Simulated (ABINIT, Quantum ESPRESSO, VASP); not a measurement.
**One structure in several programs: TlCl (P1, 2 atoms in the cell)**

Self-consistent single point, at a second geometry (atoms moved at random). First geometry:

```yaml
crystal:
  lattice:
    - [3.84000, 0.00000, 0.00000]
    - [0.00000, 3.84000, 0.00000]
    - [0.00000, 0.00000, 3.84000]
  atoms:
    - { symbol: Tl, position: [0.00000, 0.00000, 0.00000] }
    - { symbol: Cl, position: [0.50000, 0.50000, 0.50000] }
```

Second geometry:
```
TlCl
1.0
    3.84000     0.00000     0.00000
    0.00000     3.84000     0.00000
    0.00000     0.00000     3.84000
Tl Cl
1 1
Direct
  0.00453   0.00602   0.99904
  0.49547   0.49398   0.50096
```

Shared settings, as Quantum ESPRESSO writes them: occupations = smearing; smearing = fd; degauss = 0.00147 Ry; K_POINTS = automatic 7 7 7 0 0 0. Potentials and cutoffs stand in the table.

```
code                                                                                 model  ΔF from the first geometry (meV/atom)  pressure (GPa)  largest force (eV/Å)  gap on the mesh (eV)  cutoff
----------------  ------------------------------------------------------------------------  -------------------------------------  --------------  --------------------  --------------------  ------
ABINIT            PBE, norm-conserving pseudopotentials (PseudoDojo nc-sr-05 PBE standard)                                    0.2            1.09                 0.014                 2.550   30 Ha
Quantum ESPRESSO                                 PBE, PSlibrary PAW (PBE) pseudopotentials                                    0.2            0.92                 0.015                 2.550   50 Ry
VASP                                               PBE, VASP's PBE PAW potentials (set 64)                                      –               –                     –                 2.548  300 eV
```

A dash marks a value that a program does not give, or that is left out as unsure.

Gaps are read on the mesh.

On ABINIT's run: spin-orbit coupling is off.

The spread over the programs that give each value: ΔF from the first geometry within 0.0 meV/atom; pressure within 0.17 GPa; largest force within 0.001 eV/Å; gap on the mesh within 0.002 eV.

VASP's run is marked for a possible Pulay error in its stress at this cutoff; no cutoff test was made.

The starting cell has typed, rounded lattice constants, without a prior relaxation at this level. For this run, on top of that: atoms moved at random.

Left out of this page: unnamed code, GPAW, CP2K, Elk, FLEUR and SIESTA (not drawn, or without a comparable value).
